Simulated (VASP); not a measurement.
All values below come from PBE GGA, VASP's PBE PAW potentials (set 64) (plane waves; VASP 6.6.1).

Input for VASP

### KPOINTS
```
kpoints
0
Gamma
 4 4 4
```

### POSCAR
```
RbCdF3
1
    4.4972852362     0.0000000000     0.0000000000
    0.0000000000     4.4972852362     0.0000000000
    0.0000000000     0.0000000000     4.4972852362
Rb Cd F
1 1 3
Direct
  0.0000000000   0.0000000000   0.0000000000
  0.5000000000   0.5000000000   0.5000000000
  0.0000000000   0.5000000000   0.5000000000
  0.5000000000   0.0000000000   0.5000000000
  0.5000000000   0.5000000000   0.0000000000
```

INCAR:
```
# general
SYSTEM   =  RbCdF3
PREC     =  Accurate
ENCUT    =  500   # plane-wave cut-off (eV)
LREAL    =  .FALSE.
LASPH    =  .TRUE.   # aspherical one-centre terms

# electronic loop
EDIFF    =  1E-6
NELM     =  100   # most electronic steps
ALGO     =  Normal   # blocked Davidson
LMAXMIX  =  4

# smearing
ISMEAR   =  0   # Gaussian
SIGMA    =  0.05   # width (eV)

# functional
GGA      =  PE

# output
LWAVE    =  .TRUE.
LCHARG   =  .FALSE.
```

POTCAR, in this order: Rb_sv Cd F (PBE.64 set). Program: vasp_std.

Output of the run:

**OSZICAR**
```
       N       E                     dE             d eps       ncg     rms          rms(c)
DAV:   1     0.334717790867E+03    0.33472E+03   -0.23143E+04   500   0.158E+03
DAV:   2    -0.297122785455E+01   -0.33769E+03   -0.33232E+03   599   0.381E+02
DAV:   3    -0.217460127994E+02   -0.18775E+02   -0.18731E+02   578   0.987E+01
DAV:   4    -0.221557908388E+02   -0.40978E+00   -0.40958E+00   759   0.120E+01
DAV:   5    -0.221585710461E+02   -0.27802E-02   -0.27801E-02   587   0.955E-01    0.124E+01
DAV:   6    -0.193230279963E+02    0.28355E+01   -0.12297E+01   668   0.421E+01    0.868E+00
DAV:   7    -0.193475562883E+02   -0.24528E-01   -0.11431E+00   519   0.884E+00    0.541E+00
DAV:   8    -0.193300198300E+02    0.17536E-01   -0.31917E-01   547   0.449E+00    0.971E-01
DAV:   9    -0.193128846116E+02    0.17135E-01   -0.88468E-02   556   0.227E+00    0.162E-01
DAV:  10    -0.193137789842E+02   -0.89437E-03   -0.51429E-03   549   0.678E-01    0.148E-01
DAV:  11    -0.193139511393E+02   -0.17216E-03   -0.29797E-04   692   0.156E-01    0.784E-02
DAV:  12    -0.193140438218E+02   -0.92682E-04   -0.32614E-04   513   0.147E-01    0.214E-02
DAV:  13    -0.193140455886E+02   -0.17668E-05   -0.85825E-06   582   0.237E-02    0.774E-03
DAV:  14    -0.193140455045E+02    0.84104E-07   -0.12260E-06   400   0.806E-03
   1 F= -.19314046E+02 E0= -.19314046E+02  d E =-.166960E-10
```

**OUTCAR**
```
------------------------ aborting loop because EDIFF is reached ----------------------------------------
  FORCE on cell =-STRESS in cart. coord.  units (eV):
  Direction    XX          YY          ZZ          XY          YZ          ZX
  --------------------------------------------------------------------------------------
  Total        0.0360865      0.0360865      0.0360865      0.0000000      0.0000000     -0.0000000
  in kB        0.6356302      0.6356302      0.6356302      0.0000000      0.0000000     -0.0000000
  external PRESSURE =       0.6356302 kB  Pullay stress =       0.0000000 kB
  volume of cell :       90.96
      direct lattice vectors                 reciprocal lattice vectors
     4.497285236  0.000000000  0.000000000     0.222356366  0.000000000  0.000000000
     0.000000000  4.497285236  0.000000000     0.000000000  0.222356366  0.000000000
     0.000000000  0.000000000  4.497285236     0.000000000  0.000000000  0.222356366
  FREE ENERGIE OF THE ION-ELECTRON SYSTEM (eV)
  ---------------------------------------------------
  free  energy   TOTEN  =       -19.3140455045 eV

  energy  without entropy=      -19.3140455045  energy(sigma->0) =      -19.31404550
```
(Selected blocks of OUTCAR.)

The structure comes from a computed database's RbCdF3 entry (Pm-3m); how it stands against other phases isn't given here. It was relaxed first.
